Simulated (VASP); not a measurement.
Input of a VASP 6.6.1 run:

The input INCAR:

```
SYSTEM = Ti3ZnCu3
  PREC = Accurate
  ENCUT = 520
  EDIFF = 1E-6
  ISMEAR = 0
  SIGMA = 0.1
  LREAL = .False.
  LASPH = .True.
  NELM = 100
  ALGO = Fast
  ISIF = 2
  LWAVE = .False.
  LCHARG = .False.
  GGA = PE
  NBANDS = 50
```

File KPOINTS:

```
Automatic mesh
0
Gamma
  8 8 8
  0 0 0
```

POSCAR

```
Ti3ZnCu3
1.0
    4.9304635496      0.0000000000      0.0000000000
    0.0000000000      4.9304635496      0.0000000000
    0.0000000000      0.0000000000      4.9304635496
Ti Zn Cu
3 1 3
Direct
    0.0000000000      0.5000000000      0.5000000000
    0.5000000000      0.0000000000      0.5000000000
    0.5000000000      0.5000000000      0.0000000000
    0.0000000000      0.0000000000      0.0000000000
    0.5000000000      0.0000000000      0.0000000000
    0.0000000000      0.5000000000      0.0000000000
    0.0000000000      0.0000000000      0.5000000000
```

Potentials or basis: VASP PAW PBE potentials, release 64 (Ti_sv, Zn, Cu).

Launch:

```sh
$ cat potpaw_PBE.64/Ti_sv/POTCAR potpaw_PBE.64/Zn/POTCAR potpaw_PBE.64/Cu/POTCAR > POTCAR
$ mpirun -np 1 vasp_std > vasp.out
```

Question: Predict the band gap on the k mesh.

Answer: None (metal or under the smearing width).

Question: Predict the pressure.

Answer: 0.2 GPa.

Timing: the PBE single point behind this (7 atoms in its input) took 18 min on one MPI rank of AMD EPYC 7R43 (Zen 3). The host was shared, so the time is rough.
